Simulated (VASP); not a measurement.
OSZICAR of a VASP run on ZrSe2 (1T layered):

**OSZICAR**
```
       N       E                     dE             d eps       ncg     rms          rms(c)
DAV:   1     0.169176209502E+03    0.16918E+03   -0.11655E+04  1120   0.135E+03
DAV:   2    -0.120956855538E+02   -0.18127E+03   -0.17974E+03  1504   0.300E+02
DAV:   3    -0.214611987296E+02   -0.93655E+01   -0.93532E+01  2040   0.635E+01
DAV:   4    -0.215850399165E+02   -0.12384E+00   -0.12381E+00  1440   0.734E+00
DAV:   5    -0.215884706533E+02   -0.34307E-02   -0.34306E-02  1808   0.839E-01    0.144E+01
DAV:   6    -0.201129101530E+02    0.14756E+01   -0.68418E+00  1272   0.140E+01    0.588E+00
DAV:   7    -0.200325406927E+02    0.80369E-01   -0.50267E-01  1512   0.424E+00    0.261E+00
DAV:   8    -0.200270840302E+02    0.54567E-02   -0.93058E-02  1528   0.193E+00    0.507E-01
DAV:   9    -0.200280133940E+02   -0.92936E-03   -0.95772E-03  1552   0.773E-01    0.221E-01
DAV:  10    -0.200283024758E+02   -0.28908E-03   -0.11498E-03  1656   0.276E-01    0.734E-02
DAV:  11    -0.200283146194E+02   -0.12144E-04   -0.68185E-05  1480   0.609E-02    0.232E-02
DAV:  12    -0.200283514606E+02   -0.36841E-04   -0.72230E-05  1272   0.527E-02    0.973E-03
DAV:  13    -0.200283543538E+02   -0.28932E-05   -0.24273E-06  1568   0.944E-03    0.341E-03
DAV:  14    -0.200283561993E+02   -0.18455E-05   -0.36003E-06  1352   0.118E-02    0.980E-04
DAV:  15    -0.200283561860E+02    0.13329E-07   -0.21983E-07  1256   0.275E-03
   1 F= -.20028356E+02 E0= -.20028356E+02  d E =0.000000E+00
```

Q: Which electronic solver shows in the log?

A: It is blocked Davidson (ALGO = Normal, or the opening steps of other solvers). The INCAR had ALGO = Normal.

Q: Can the final energy be trusted as converged?

A: The calculation finished and met its thresholds. It stopped with EDIFF = 1E-7, NELM = 100 (AM05 GGA, plane waves, VASP's PBE PAW potentials (set 64)). Without a dispersion term in the relaxation, distances and binding between the weakly bound layers, chains or molecules are unreliable, and so is what depends on them.

The compound is ZrSe2 in the 1T layered structure. It was relaxed first.
